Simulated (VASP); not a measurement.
All values below come from PBEsol GGA, VASP's PBE PAW potentials (set 64) (plane waves; VASP 6.6.1).

The input files of a VASP run:

**INCAR**
```
# general
SYSTEM  = Y2C(NO)2
PREC    = Accurate
ENCUT   = 400   # plane-wave cut-off (eV)
LREAL   = F
LASPH   = T   # aspherical one-centre terms

# electronic loop
EDIFF   = 1E-6   # SCF stop (eV)
NELM    = 100   # most electronic steps
ALGO    = Normal
LMAXMIX = 4

# smearing
ISMEAR  = 0   # Gaussian
SIGMA   = 0.01   # width (eV)

# functional
GGA     = PS   # PBEsol

# ions
ISIF    = 2

# output
LWAVE   = F
LCHARG  = F
```

**POSCAR**
```
Y2C(NO)2
1
    3.6693980000     0.0000000000     0.0000000000
   -1.8346990000     3.1777920000     0.0000000000
    0.0000000000     0.0000000000     8.1035090000
Y C N O
2 1 2 2
Direct
  0.3333330000   0.6666670000   0.6775200000
  0.6666670000   0.3333330000   0.3224800000
  0.0000000000   0.0000000000   0.0000000000
  0.0000000000   0.0000000000   0.1501500000
  0.0000000000   0.0000000000   0.8498500000
  0.3333330000   0.6666670000   0.3966600000
  0.6666670000   0.3333330000   0.6033400000
```

File KPOINTS:
```
K-points
0
Gamma
7 7 3
0 0 0
```

POTCAR, in this order: Y_sv C N O (PBE.64 set). Program: vasp_std.

The run wrote:

### OSZICAR
```
       N       E                     dE             d eps       ncg     rms          rms(c)
DAV:   1     0.285779407842E+03    0.28578E+03   -0.22392E+04  1120   0.139E+03
DAV:   2    -0.542703294556E+02   -0.34005E+03   -0.33038E+03  1496   0.355E+02
DAV:   3    -0.755211764228E+02   -0.21251E+02   -0.21163E+02  1604   0.852E+01
DAV:   4    -0.765945106250E+02   -0.10733E+01   -0.10722E+01  1624   0.161E+01
DAV:   5    -0.766197711995E+02   -0.25261E-01   -0.25257E-01  1448   0.242E+00    0.521E+01
DAV:   6    -0.667406483547E+02    0.98791E+01   -0.44693E+01  1260   0.419E+01    0.478E+01
DAV:   7    -0.667627209058E+02   -0.22073E-01   -0.50758E+00  1464   0.129E+01    0.280E+01
DAV:   8    -0.666903047848E+02    0.72416E-01   -0.14200E+00  1472   0.704E+00    0.256E+00
DAV:   9    -0.666222769889E+02    0.68028E-01   -0.52749E-01  1456   0.422E+00    0.900E-01
DAV:  10    -0.666232087956E+02   -0.93181E-03   -0.58317E-02  1276   0.150E+00    0.332E-01
DAV:  11    -0.666235336344E+02   -0.32484E-03   -0.60259E-03  1364   0.464E-01    0.178E-01
DAV:  12    -0.666238008131E+02   -0.26718E-03   -0.91087E-04  1556   0.190E-01    0.619E-02
DAV:  13    -0.666239416448E+02   -0.14083E-03   -0.39773E-04  1496   0.122E-01    0.477E-02
DAV:  14    -0.666239538562E+02   -0.12211E-04   -0.73558E-05  1452   0.532E-02    0.976E-03
DAV:  15    -0.666239572196E+02   -0.33634E-05   -0.93033E-06  1296   0.192E-02    0.712E-03
DAV:  16    -0.666239575994E+02   -0.37977E-06   -0.11415E-06   920   0.703E-03
   1 F= -.66623958E+02 E0= -.66623958E+02  d E =-.419028E-14
```

File OUTCAR:
```
------------------------ aborting loop because EDIFF is reached ----------------------------------------
  FORCE on cell =-STRESS in cart. coord.  units (eV):
  Direction    XX          YY          ZZ          XY          YZ          ZX
  --------------------------------------------------------------------------------------
  Total       -1.6919096     -1.6919097      2.1741359      0.0000000      0.0000000      0.0000000
  in kB      -28.6876075    -28.6876096     36.8641188      0.0000000      0.0000000      0.0000000
  external PRESSURE =      -6.8370328 kB  Pullay stress =       0.0000000 kB
  volume of cell :       94.49
      direct lattice vectors                 reciprocal lattice vectors
     3.669398000  0.000000000  0.000000000     0.272524267  0.157341953  0.000000000
    -1.834699000  3.177792000  0.000000000     0.000000000  0.314683906  0.000000000
     0.000000000  0.000000000  8.103509000     0.000000000  0.000000000  0.123403331
 POSITION                                       TOTAL-FORCE (eV/Angst)
 -----------------------------------------------------------------------------------
     -0.00000      2.11853      5.49029         0.000000      0.000000      0.050276
      1.83470      1.05926      2.61322         0.000000     -0.000000     -0.050276
      0.00000      0.00000      0.00000         0.000000      0.000000      0.000000
      0.00000      0.00000      1.21674         0.000000     -0.000000      1.617551
      0.00000      0.00000      6.88677        -0.000000      0.000000     -1.617551
     -0.00000      2.11853      3.21434        -0.000000     -0.000000      0.015270
      1.83470      1.05926      4.88917         0.000000      0.000000     -0.015270
 -----------------------------------------------------------------------------------
    total drift:                                0.000000     -0.000000      0.000000
  FREE ENERGIE OF THE ION-ELECTRON SYSTEM (eV)
  ---------------------------------------------------
  free  energy   TOTEN  =       -66.6239575994 eV

  energy  without entropy=      -66.6239575994  energy(sigma->0) =      -66.62395760
```
(Selected blocks of OUTCAR.)

At this cut-off the stress carries a Pulay error, which pulls relaxed volumes low.

The structure is a computed database's Y2CN2O2 entry with its cell scaled, so the forces and stress are not those of the equilibrium crystal; how it stands against other phases isn't given here. Neither the cell nor the atoms were relaxed at this level: the large forces on N push it away from C, as the C–N bonds are too short here.
